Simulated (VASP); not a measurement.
# MnF2 with LDA + U: from relaxation to properties, part 10 of 14

Aim: relax MnF2 with LDA + U, compute its properties on that cell and hold them against experiment. The start is a cell from a database of measured crystal structures.

VASP 6.6.1, plane waves and PAW; the level of theory is named at each step.

Still holding for the runs below: The magnetic order is the lowest of the few collinear ones that converged above; longer or canted patterns were not tried.

So far, gap on the k-mesh (eV): step 2 (magnetic order: ferromagnetic) 2.42; step 6 (magnetic order: antiferromagnetic, q = (1/2, 1/2, 0)) 3.13; step 8 (relaxing cell and atoms (LDA + U)) 3.46; step 9 (second relaxation) 3.46; step 10 (density, ELF and potential (LDA + U)) 3.46. The relaxed cell has a = 4.802, c = 3.256 Å (conventional setting).

## Step 12: Total and projected DOS (LDA + U)

Level of this step: LDA, DFT+U (Mn d 5 eV), spin-polarised from an antiferromagnetic start; plane waves and PAW (Mn_pv, F) (VASP).

Here the states are counted by energy and projected on the atoms. The mesh is finer than in the run before.

The input, INCAR:

```
SYSTEM = MnF2
PREC = Accurate
ENCUT = 520
EDIFF = 1E-06
NELM = 100
ISMEAR = -5
SIGMA = 0.05
LREAL = .FALSE.
ALGO = Normal
GGA = CA
NBANDS = 46
ISPIN = 2
MAGMOM = 4.654 -4.654 -0.019 0.019 -0.019 0.019
LDAU = .TRUE.
LDAUTYPE = 2
LDAUL = 2 -1
LDAUU = 5 0
LDAUJ = 0 0
LDAUPRINT = 1
LASPH = .TRUE.
LMAXMIX = 4
LORBIT = 11
LWAVE = .FALSE.
LCHARG = .FALSE.
KPAR = 8
NEDOS = 2001
```

The input, POSCAR:

```
MnF2
1.0
    4.8023731950      0.0000000000      0.0000000000
    0.0000000000      4.8023731950      0.0000000000
    0.0000000000      0.0000000000      3.2560256651
Mn F
2 4
Direct
    0.0000000000      0.0000000000      0.0000000000
    0.5000000000      0.5000000000      0.5000000000
    0.3044539240      0.3044539240      0.0000000000
    0.1955460760      0.8044539240      0.5000000000
    0.6955460760      0.6955460760      0.0000000000
    0.8044539240      0.1955460760      0.5000000000
```

The input, KPOINTS:

```
Automatic mesh
0
Gamma
7 7 10
0 0 0
```

PAW data sets: Mn_pv and F (LDA family, release 64).

The run is started by

```sh
> mpirun -np 8 vasp_std
```

Output:

```text
[... set-up lines as in an earlier step ...]
 entering main loop
       N       E                     dE             d eps       ncg     rms          rms(c)
DAV:   1     0.669881065942E+03    0.66988E+03   -0.28894E+04 11192   0.134E+03
DAV:   2     0.199486333074E+02   -0.64993E+03   -0.60576E+03 11130   0.418E+02
DAV:   3    -0.386043911604E+02   -0.58553E+02   -0.57642E+02 12382   0.138E+02
DAV:   4    -0.395507918429E+02   -0.94640E+00   -0.94486E+00 12098   0.186E+01
DAV:   5    -0.395609830218E+02   -0.10191E-01   -0.10191E-01 11924   0.191E+00    0.224E+01
DAV:   6    -0.386129921084E+02    0.94799E+00   -0.10212E+01 12600   0.274E+01    0.180E+01
DAV:   7    -0.394599454743E+02   -0.84695E+00   -0.16422E+00 11298   0.121E+01    0.106E+01
DAV:   8    -0.387618844721E+02    0.69806E+00   -0.44581E-01 12200   0.694E+00    0.719E+00
DAV:   9    -0.398008843783E+02   -0.10390E+01   -0.11614E-01 11816   0.417E+00    0.593E-01
DAV:  10    -0.398025931688E+02   -0.17088E-02   -0.35163E-02 12222   0.110E+00    0.290E-01
DAV:  11    -0.398034879194E+02   -0.89475E-03   -0.10325E-03 11772   0.239E-01    0.151E-01
DAV:  12    -0.398034405551E+02    0.47364E-04   -0.35291E-04 11792   0.178E-01    0.959E-02
DAV:  13    -0.398034760114E+02   -0.35456E-04   -0.10113E-04 11856   0.699E-02    0.356E-02
DAV:  14    -0.398034706305E+02    0.53809E-05   -0.11156E-05 12116   0.280E-02    0.324E-02
DAV:  15    -0.398034698198E+02    0.81065E-06   -0.34493E-06 10990   0.140E-02
   1 F= -.39803470E+02 E0= -.39803470E+02  d E =0.000000E+00  mag=     0.0000
```

Wall time 31 s (8 MPI ranks of Intel Xeon 6975P-C (Granite Rapids), shared host); peak memory 3.1 GiB; 4 min of CPU time.

OUTCAR, selected parts (step 12):

```text
   k-points           NKPTS =     60   k-points in BZ     NKDIM =     60   number of bands    NBANDS=     46

   NELECT =      54.0000    total number of electrons

atom =   1  type =  1  l = 2

 onsite density matrix

spin component  1

spin component  2

  0.0503  0.0000 -0.0277  0.0000  0.0000
  0.0000  0.0410  0.0000 -0.0231  0.0000
 -0.0277  0.0000  0.0351  0.0000  0.0000
  0.0000 -0.0231  0.0000  0.0410  0.0000
  0.0000  0.0000  0.0000  0.0000  0.0155

 occupancies and eigenvectors

  o =  0.0140  v =  0.0000  0.0000  0.0000  0.0000  0.0000 -0.6066 -0.0000 -0.7950  0.0000  0.0000      0.0000  0.0000  0.0000  0.0000  0.0000  0.0000  0.0000  0.0000  0.0000  0.0000
  o =  0.0155  v =  0.0000  0.0000  0.0000  0.0000  0.0000 -0.0000  0.0000 -0.0000  0.0000 -1.0000      0.0000  0.0000  0.0000  0.0000  0.0000  0.0000  0.0000  0.0000  0.0000  0.0000
  o =  0.0179  v =  0.0000  0.0000  0.0000  0.0000  0.0000  0.0000 -0.7071  0.0000 -0.7071 -0.0000      0.0000  0.0000  0.0000  0.0000  0.0000  0.0000  0.0000  0.0000  0.0000  0.0000
  o =  0.0641  v =  0.0000  0.0000  0.0000  0.0000  0.0000  0.0000 -0.7071  0.0000  0.7071 -0.0000      0.0000  0.0000  0.0000  0.0000  0.0000  0.0000  0.0000  0.0000  0.0000  0.0000
  o =  0.0714  v =  0.0000  0.0000  0.0000  0.0000  0.0000 -0.7950 -0.0000  0.6066  0.0000  0.0000      0.0000  0.0000  0.0000  0.0000  0.0000  0.0000  0.0000  0.0000  0.0000  0.0000
  o =  0.9449  v = -0.5980  0.0000 -0.8015  0.0000 -0.0000  0.0000  0.0000  0.0000  0.0000  0.0000      0.0000  0.0000  0.0000  0.0000  0.0000  0.0000  0.0000  0.0000  0.0000  0.0000
  o =  0.9484  v =  0.0000  0.7071  0.0000  0.7071 -0.0000  0.0000  0.0000  0.0000  0.0000  0.0000      0.0000  0.0000  0.0000  0.0000  0.0000  0.0000  0.0000  0.0000  0.0000  0.0000
  o =  0.9485  v =  0.0000 -0.0000  0.0000  0.0000 -1.0000  0.0000  0.0000  0.0000  0.0000  0.0000      0.0000  0.0000  0.0000  0.0000  0.0000  0.0000  0.0000  0.0000  0.0000  0.0000
  o =  0.9864  v =  0.0000  0.7071  0.0000 -0.7071 -0.0000  0.0000  0.0000  0.0000  0.0000  0.0000      0.0000  0.0000  0.0000  0.0000  0.0000  0.0000  0.0000  0.0000  0.0000  0.0000
  o =  0.9903  v = -0.8015  0.0000  0.5980  0.0000  0.0000  0.0000  0.0000  0.0000  0.0000  0.0000      0.0000  0.0000  0.0000  0.0000  0.0000  0.0000  0.0000  0.0000  0.0000  0.0000

atom =   2  type =  1  l = 2

 onsite density matrix

spin component  1

  0.0503  0.0000  0.0277  0.0000  0.0000
  0.0000  0.0410  0.0000  0.0231  0.0000
  0.0277  0.0000  0.0351  0.0000 -0.0000
  0.0000  0.0231  0.0000  0.0410  0.0000
  0.0000  0.0000 -0.0000  0.0000  0.0155

spin component  2

 occupancies and eigenvectors

  o =  0.0140  v = -0.6066 -0.0000  0.7950  0.0000  0.0000  0.0000  0.0000  0.0000  0.0000  0.0000      0.0000  0.0000  0.0000  0.0000  0.0000  0.0000  0.0000  0.0000  0.0000  0.0000
  o =  0.0155  v = -0.0000  0.0000  0.0000  0.0000 -1.0000  0.0000  0.0000  0.0000  0.0000  0.0000      0.0000  0.0000  0.0000  0.0000  0.0000  0.0000  0.0000  0.0000  0.0000  0.0000
  o =  0.0179  v =  0.0000 -0.7071  0.0000  0.7071 -0.0000  0.0000  0.0000  0.0000  0.0000  0.0000      0.0000  0.0000  0.0000  0.0000  0.0000  0.0000  0.0000  0.0000  0.0000  0.0000
  o =  0.0641  v =  0.0000 -0.7071  0.0000 -0.7071 -0.0000  0.0000  0.0000  0.0000  0.0000  0.0000      0.0000  0.0000  0.0000  0.0000  0.0000  0.0000  0.0000  0.0000  0.0000  0.0000
  o =  0.0714  v = -0.7950 -0.0000 -0.6066  0.0000  0.0000  0.0000  0.0000  0.0000  0.0000  0.0000      0.0000  0.0000  0.0000  0.0000  0.0000  0.0000  0.0000  0.0000  0.0000  0.0000
  o =  0.9449  v =  0.0000  0.0000  0.0000  0.0000  0.0000 -0.5980 -0.0000  0.8015  0.0000 -0.0000      0.0000  0.0000  0.0000  0.0000  0.0000  0.0000  0.0000  0.0000  0.0000  0.0000
  o =  0.9484  v =  0.0000  0.0000  0.0000  0.0000  0.0000  0.0000  0.7071  0.0000 -0.7071 -0.0000      0.0000  0.0000  0.0000  0.0000  0.0000  0.0000  0.0000  0.0000  0.0000  0.0000
  o =  0.9485  v =  0.0000  0.0000  0.0000  0.0000  0.0000 -0.0000  0.0000  0.0000  0.0000  1.0000      0.0000  0.0000  0.0000  0.0000  0.0000  0.0000  0.0000  0.0000  0.0000  0.0000
  o =  0.9864  v =  0.0000  0.0000  0.0000  0.0000  0.0000  0.0000 -0.7071  0.0000 -0.7071  0.0000      0.0000  0.0000  0.0000  0.0000  0.0000  0.0000  0.0000  0.0000  0.0000  0.0000
  o =  0.9903  v =  0.0000  0.0000  0.0000  0.0000  0.0000 -0.8015 -0.0000 -0.5980  0.0000 -0.0000      0.0000  0.0000  0.0000  0.0000  0.0000  0.0000  0.0000  0.0000  0.0000  0.0000

 E-fermi :   1.4751

 spin component 1
 k-point     1 :       0.0000    0.0000    0.0000
  band No.  band energies     occupation
    ...
     23      -0.5982      1.00000
     24      -0.3970      1.00000
     25      -0.0862      1.00000
     26       0.9770      1.00000
     27       1.4071      1.00000
     28       4.9087      0.00000
     29       7.0338      0.00000
     30       7.7453      0.00000
     31       7.8035      0.00000
     32       8.6572      0.00000
    ...

 k-point     2 :       0.1429    0.0000    0.0000
  band No.  band energies     occupation
    ...
     23      -0.5769      1.00000
     24      -0.3823      1.00000
     25      -0.0645      1.00000
     26       1.0489      1.00000
     27       1.4156      1.00000
     28       5.1579      0.00000
     29       7.0489      0.00000
     30       7.7400      0.00000
     31       7.7949      0.00000
     32       8.6218      0.00000
    ...

  Total        0.0046895      0.0046895     -0.0206658      0.0000000      0.0000000      0.0000000
  in kB        0.1000542      0.1000542     -0.4409232      0.0000000      0.0000000      0.0000000
  external PRESSURE =      -0.0802716 kB  Pullay stress =       0.0000000 kB

 POSITION                                       TOTAL-FORCE (eV/Angst)
 -----------------------------------------------------------------------------------
      0.00000      0.00000      0.00000         0.000000      0.000000      0.000000
      2.40119      2.40119      1.62801         0.000000      0.000000      0.000000
      1.46210      1.46210      0.00000        -0.002542     -0.002542     -0.000000
      0.93909      3.86329      1.62801         0.002542     -0.002542      0.000000
      3.34027      3.34027      0.00000         0.002542      0.002542      0.000000
      3.86329      0.93909      1.62801        -0.002542      0.002542      0.000000
 -----------------------------------------------------------------------------------
    total drift:                                0.000000      0.000000      0.000000

  FREE ENERGIE OF THE ION-ELECTRON SYSTEM (eV)
  ---------------------------------------------------
  free  energy   TOTEN  =       -39.8034698198 eV

  energy  without entropy=      -39.8034698198  energy(sigma->0) =      -39.80346982

[... 11 parts as in an earlier step ...]

[... 10 further parts left out ...]
```

This step gave:

| Item | Value |
| --- | --- |
| irreducible k-points | 60 |
| Fermi energy | 1.475 eV |
| pressure | -0.008027 GPa |
| valence top at k | 0.4286, 0, 0 |
| gap on the k-mesh | 3.459 eV |
| least direct gap on the k-mesh | 3.502 eV |

The density of states has structure finer than the step of the table below, so its rows give means over 1 eV, whole bins alone (the curve runs from -12.0 to 7.92 eV). Peaks (eV: height): total up -3.1: 5.66, -1.8: 6.36, 6.0: 6.88, 6.2: 6.76; total down -4.0: 6.68, -1.8: 6.24, 6.0: 7.22, 6.2: 6.56; F p up -5.5: 2.59, -5.0: 2.54, -4.0: 4.07, -3.1: 3.88; F p down -5.5: 2.53, -5.0: 2.53, -4.0: 4.01, -3.1: 4.24; Mn d up -1.8: 5.15, 6.0: 5.63, 6.2: 5.45, 7.2: 3.86.

States under -12.0 eV and over 7.9 eV are left out. Table of density of states by energy, zero at the valence-band top; means over each step; 7 of 11 lines; values in states/eV/cell:

| energy (eV) | total up | total down | F p up | F p down | Mn d up | Mn d down | Mn s up |
| --- | --- | --- | --- | --- | --- | --- | --- |
| -8 | 0 | 0 | 0 | 0 | 0 | 0 | 0 |
| -7 | 7.2e-4 | 7.2e-4 | 4.0e-4 | 4.0e-4 | 5.8e-5 | 5.8e-5 | 6.8e-5 |
| -6 | 1.88 | 2.04 | 1.08 | 1.08 | 0.304 | 0.303 | 0.0830 |
| -5 | 3.57 | 3.12 | 1.92 | 1.90 | 0.552 | 0.546 | 0.0425 |
| -4 | 3.70 | 3.98 | 2.59 | 2.62 | 0.325 | 0.327 | 0.0198 |
| -3 | 2.85 | 2.86 | 2.16 | 2.16 | 0.108 | 0.109 | 0.00353 |
| -2 | 2.43 | 2.30 | 0.341 | 0.324 | 1.89 | 1.84 | 0.00510 |
| -1 | 1.11 | 1.42 | 0.287 | 0.296 | 0.860 | 0.885 | 0.00301 |
| 0 | 1.47 | 1.29 | 0.381 | 0.390 | 0.885 | 0.908 | 0.00194 |
| 1 | 0 | 0 | 0 | 0 | 0 | 0 | 0 |
| 2 | 0 | 0 | 0 | 0 | 0 | 0 | 0 |
| 3 | 1.4e-4 | 1.4e-4 | 0 | 0 | 0 | 0 | 3.0e-5 |
| 4 | 0.0698 | 0.0726 | 0.00462 | 0.00463 | 0.00167 | 0.00165 | 0.0140 |
| 5 | 0.244 | 0.277 | 0.0229 | 0.0231 | 0.0517 | 0.0527 | 0.0359 |
| 6 | 3.40 | 3.25 | 0.149 | 0.150 | 2.50 | 2.55 | 0.0639 |
| 7 | 1.92 | 2.10 | 0.137 | 0.141 | 1.44 | 1.47 | 0.0462 |

The gap on this mesh is 3.46 eV. In the top eV of the valence band the largest shares in the PAW spheres are Mn d 66 % and F p 26 %; in the lowest eV of the conduction band, Mn s 20 %, F p 6 % and F s 6 %. The rest lies in smaller channels or between the spheres.

(Part 10 of 14 ends here.)

[Lines on the potential files, build, host, timing and source positions are cut from VASP's logs without a mark.]

[Logs are printed without paths, hosts, clocks, repeated set-up lines and the standing remarks that a program may print on its own settings, such as how far it seeks lower states.]

[Hosts, paths, dates, database ids (printed as entryN), source tags and the programs' standing remarks are cut or masked in the printed files.]

[A measured line is paired with the nearest computed mode of its activity, which favours agreement.]

[In band tables of VASP the shares of atoms and orbitals are scaled to a sum of 1 inside the atoms' spheres.]
